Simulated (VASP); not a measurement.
Output of a VASP run:

**OSZICAR**
```
       N       E                     dE             d eps       ncg     rms          rms(c)
DAV:   1     0.397698743262E+02    0.39770E+02   -0.61180E+03  1042   0.106E+03
DAV:   2    -0.852649584432E+01   -0.48296E+02   -0.45746E+02  1209   0.206E+02
DAV:   3    -0.111862091217E+02   -0.26597E+01   -0.25909E+01  1366   0.355E+01
DAV:   4    -0.112533335345E+02   -0.67124E-01   -0.64265E-01  1386   0.584E+00
DAV:   5    -0.112552478542E+02   -0.19143E-02   -0.18822E-02  1401   0.766E-01    0.210E+01
DAV:   6    -0.112409871252E+02    0.14261E-01   -0.49876E-02  1433   0.150E+00    0.128E+01
DAV:   7    -0.112467354469E+02   -0.57483E-02   -0.34770E-02  1553   0.150E+00    0.267E-01
DAV:   8    -0.112452149464E+02    0.15205E-02   -0.77819E-03  1242   0.577E-01    0.799E-02
DAV:   9    -0.112452359255E+02   -0.20979E-04   -0.37079E-04  1281   0.164E-01    0.667E-02
DAV:  10    -0.112452356054E+02    0.32011E-06   -0.82231E-06  1246   0.229E-02    0.193E-02
DAV:  11    -0.112452355328E+02    0.72581E-07   -0.80702E-07  1327   0.873E-03
   1 F= -.10897943E+02 E0= -.10898621E+02  d E =-.108979E+02
```

**OUTCAR**
```
------------------------ aborting loop because EDIFF is reached ----------------------------------------
  FORCE on cell =-STRESS in cart. coord.  units (eV):
  Direction    XX          YY          ZZ          XY          YZ          ZX
  --------------------------------------------------------------------------------------
  Total        0.3427713      0.3427713      0.3427713     -0.0000000      0.0000000      0.0000000
  in kB        9.8698265      9.8698265      9.8698265     -0.0000000      0.0000000      0.0000000
  external PRESSURE =      -0.1301735 kB  Pullay stress =      10.0000000 kB
  volume of cell :       55.64
      direct lattice vectors                 reciprocal lattice vectors
     0.000000000  3.030110673  3.030110673    -0.165010475  0.165010475  0.165010475
     3.030110673  0.000000000  3.030110673     0.165010475 -0.165010475  0.165010475
     3.030110673  3.030110673  0.000000000     0.165010475  0.165010475 -0.165010475
  FREE ENERGIE OF THE ION-ELECTRON SYSTEM (eV)
  ---------------------------------------------------
  free  energy   TOTEN  =       -11.2452355328 eV

  energy  without entropy=      -11.2472677470  energy(sigma->0) =      -11.24591294
  enthalpy is  TOTEN    =       -10.8979434470 eV   P V=        0.3472920858

 reached required accuracy - stopping structural energy minimisation
```
(Selected blocks of OUTCAR.)

POSCAR:
```
TbTe
1
    0.0000000000     3.0301106729     3.0301106729
    3.0301106729     0.0000000000     3.0301106729
    3.0301106729     3.0301106729     0.0000000000
Tb Te
1 1
Direct
  0.0000000000   0.0000000000   0.0000000000
  0.5000000000   0.5000000000   0.5000000000
```

Task: Write an INCAR and KPOINTS that could have produced this output.

Result: Several could match; the one computed here: the input of the run itself, PBEsol GGA, plane waves, VASP's PBE PAW potentials (set 64).

KPOINTS:
```
Automatic mesh
0
Gamma
10 10 10
0 0 0
```

INCAR:
```
ALGO=Normal
EDIFF=1E-7
EDIFFG=-0.01
ENCUT=480
GGA=PS
IBRION=2
ISIF=3
ISMEAR=1
LASPH=T
LCHARG=F
LMAXMIX=6
LREAL=F
LWAVE=F
NELM=100
NSW=40
PREC=Accurate
PSTRESS=10
SIGMA=0.1
SYSTEM=TbTe
```

POTCAR, in this order: Tb_3 Te (PBE.64 set). Program: vasp_std.

The 4f electrons are frozen in the core of the lanthanide potential, so 4f levels, which can set the real gap, and their magnetism are missing.

The structure comes from a computed database's TbTe entry (Fm-3m); how it stands against other phases isn't given here. It was relaxed first under an external pressure of 1 GPa. The electron count is odd and the run is not spin-polarised, which forces a metal.
